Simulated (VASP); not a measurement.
All values below come from LDA (Ceperley-Alder, Perdew-Zunger), VASP's LDA PAW potentials (set 64) (plane waves; VASP 6.6.1).

The input files of a VASP run:

KPOINTS:
```
K-points
0
Gamma
  12 12 7
0 0 0
```

**POSCAR**
```
BeO
1
    1.3334636296    -2.3096271512     0.0000000000
    1.3334636296     2.3096271512     0.0000000000
    0.0000000000     0.0000000000     4.3298637382
Be O
2 2
Direct
  0.6666670000   0.3333330000   0.5000607710
  0.3333330000   0.6666670000   0.0000607710
  0.6666670000   0.3333330000   0.8779392290
  0.3333330000   0.6666670000   0.3779392290
```

### INCAR
```
ALGO  =  Normal   ! blocked Davidson
ENCUT  =  520
LCHARG  =  F
EDIFF  =  1E-7   ! SCF stop (eV)
NEDOS  =  1001
LASPH  =  T
LREAL  =  F   ! projection in real space or not
LOPTICS  =  T
SIGMA  =  0.01
SYSTEM  =  BeO
NELM  =  100
ISMEAR  =  0   ! Gaussian
NBANDS  =  36
LWAVE  =  F
PREC  =  Accurate
CSHIFT  =  0.1
```

POTCAR, in this order: Be O (LDA.64 set). Program: vasp_std.

Question: Predict the energy per atom (σ→0), band gap (on the k-mesh).

Answer: 
* **energy per atom (σ→0)**: -7.865 eV/atom
* **band gap (on the k-mesh)**: 7.92 eV

File OSZICAR:
```
...
DAV:   7    -0.315029955377E+02    0.81959E-01   -0.12889E-01  6500   0.161E+00    0.184E+00
DAV:   8    -0.314598584788E+02    0.43137E-01   -0.21053E-02  5992   0.808E-01    0.283E-01
DAV:   9    -0.314587881662E+02    0.10703E-02   -0.96838E-04  6116   0.208E-01    0.611E-02
DAV:  10    -0.314588383392E+02   -0.50173E-04   -0.65912E-05  6248   0.351E-02    0.702E-03
DAV:  11    -0.314588380711E+02    0.26809E-06   -0.80455E-07  6528   0.425E-03    0.162E-03
DAV:  12    -0.314588381697E+02   -0.98572E-07   -0.17928E-08  4764   0.713E-04
   1 F= -.31458838E+02 E0= -.31458838E+02  d E =-.813320E-35
 imaginary and real dielectric function
```

The compound is BeO in the wurtzite structure. It was relaxed first.
